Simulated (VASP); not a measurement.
Method: PBEsol GGA, VASP's PBE PAW potentials (set 64) (plane waves; VASP).

The input files of a VASP run:

File POSCAR:
```
Nb3Sn
1
    5.2527776794    -0.0000000000    -0.0000000000
    0.0000000000     5.2527776794     0.0000000000
    0.0000000000     0.0000000000     5.2527776794
Nb Sn
6 2
Direct
  0.2500000000   0.0000000000   0.5000000000
  0.5000000000   0.2500000000   0.0000000000
  0.5000000000   0.7500000000   0.0000000000
  0.7500000000   0.0000000000   0.5000000000
  0.0000000000   0.5000000000   0.7500000000
  0.0000000000   0.5000000000   0.2500000000
  0.5000000000   0.5000000000   0.5000000000
  0.0000000000   0.0000000000   0.0000000000
```

### INCAR
```
ALGO  =  Normal
EDIFF  =  1E-7
ENCUT  =  400
GGA  =  PS
ICHARG  =  11
ISMEAR  =  0
LASPH  =  .True.
LCHARG  =  .False.
LMAXMIX  =  4
LORBIT  =  11
LREAL  =  .False.
LWAVE  =  .False.
NELM  =  100
PREC  =  Accurate
SIGMA  =  0.05
SYSTEM  =  Nb3Sn
```

### KPOINTS
```
k-points along high-symmetry lines
15
Line-mode
Reciprocal
  0.000000   0.000000   0.000000 ! GAMMA
  0.000000   0.500000   0.000000 ! X

  0.000000   0.500000   0.000000 ! X
  0.500000   0.500000   0.000000 ! M

  0.500000   0.500000   0.000000 ! M
  0.000000   0.000000   0.000000 ! GAMMA

  0.000000   0.000000   0.000000 ! GAMMA
  0.500000   0.500000   0.500000 ! R

  0.500000   0.500000   0.500000 ! R
  0.000000   0.500000   0.000000 ! X

  0.500000   0.500000   0.500000 ! R
  0.500000   0.500000   0.000000 ! M
```

POTCAR, in this order: Nb_sv Sn_d (PBE.64 set). Program: vasp_std. Read from the step before: CHGCAR.

Output of the run:

### OSZICAR
```
       N       E                     dE             d eps       ncg     rms          rms(c)
DAV:   1     0.158854572518E+04    0.15885E+04   -0.45632E+04 11856   0.193E+03
DAV:   2     0.171002759750E+03   -0.14175E+04   -0.13891E+04 11401   0.713E+02
DAV:   3    -0.481153532244E+02   -0.21912E+03   -0.21122E+03 15271   0.236E+02
DAV:   4    -0.736960251344E+02   -0.25581E+02   -0.24863E+02 17376   0.725E+01
DAV:   5    -0.754216495147E+02   -0.17256E+01   -0.17022E+01 20409   0.166E+01
DAV:   6    -0.755379198615E+02   -0.11627E+00   -0.11506E+00 19400   0.386E+00
DAV:   7    -0.755445667377E+02   -0.66469E-02   -0.66011E-02 19281   0.841E-01
DAV:   8    -0.755451878345E+02   -0.62110E-03   -0.61843E-03 18808   0.199E-01
DAV:   9    -0.755452380117E+02   -0.50177E-04   -0.50009E-04 17929   0.516E-02
DAV:  10    -0.755452432804E+02   -0.52687E-05   -0.52552E-05 16376   0.134E-02
DAV:  11    -0.755452438084E+02   -0.52802E-06   -0.52749E-06 12000   0.408E-03
DAV:  12    -0.755452438719E+02   -0.63506E-07   -0.63105E-07  9832   0.155E-03
   1 F= -.75545244E+02 E0= -.75533157E+02  d E =-.241743E-01
```

OUTCAR:
```
 val. band max:       11.6119857152   @ k =   0.3214   0.5000   0.0000

 cond. band min:      11.6163543585   @ k =   0.5000   0.5000   0.3929



 k-point     1 :       0.0000    0.0000    0.0000
  band No.  band energies     occupation
      1     -42.8907      2.00000
      2     -42.8110      2.00000
      3     -42.8110      2.00000
      4     -42.5728      2.00000
      5     -42.5728      2.00000
      6     -42.5728      2.00000
      7     -19.8977      2.00000
      8     -19.8977      2.00000
      9     -19.7385      2.00000
     10     -19.1407      2.00000
     11     -19.1407      2.00000
     12     -19.1407      2.00000
     13     -18.7577      2.00000
     14     -18.7577      2.00000
     15     -18.7577      2.00000
     16     -18.7333      2.00000
     17     -18.7333      2.00000
     18     -18.7333      2.00000
     19     -18.6344      2.00000
     20     -18.6344      2.00000
     21     -18.6344      2.00000
     22     -18.0024      2.00000
     23     -18.0024      2.00000
     24     -18.0024      2.00000
     25      -9.1685      2.00000
     26      -9.1685      2.00000
     27      -9.1518      2.00000
     28      -9.1518      2.00000
     29      -9.1253      2.00000
     30      -9.1253      2.00000
     31      -9.1253      2.00000
     32      -9.1220      2.00000
     33      -9.1220      2.00000
     34      -9.1220      2.00000
     35       2.1599      2.00000
     36       3.6963      2.00000
     37       7.8524      2.00000
     38       7.8524      2.00000
     39       7.8524      2.00000
     40       8.2291      2.00000
     41       8.2291      2.00000
     42       8.2291      2.00000
     43       8.6996      2.00000
     44       8.6996      2.00000
     45       9.1938      2.00000
     46       9.6890      2.00000
     47       9.6890      2.00000
     48       9.6890      2.00000
     49      10.1220      2.00000
     50      10.9904      2.00000
     51      10.9904      2.00000
     52      10.9904      2.00000
...
```

The density is held fixed in this step, so its total energy and stress have no physical meaning. Unless said otherwise, spin-orbit coupling is left out, though it shifts the bands of the heavy elements here.

The compound is Nb3Sn in the A15 structure. It was relaxed first. It is a metal: the "val. band max" and "cond. band min" in the output are only the levels nearest the Fermi level at the sampled k-points, not the edges of a gap.
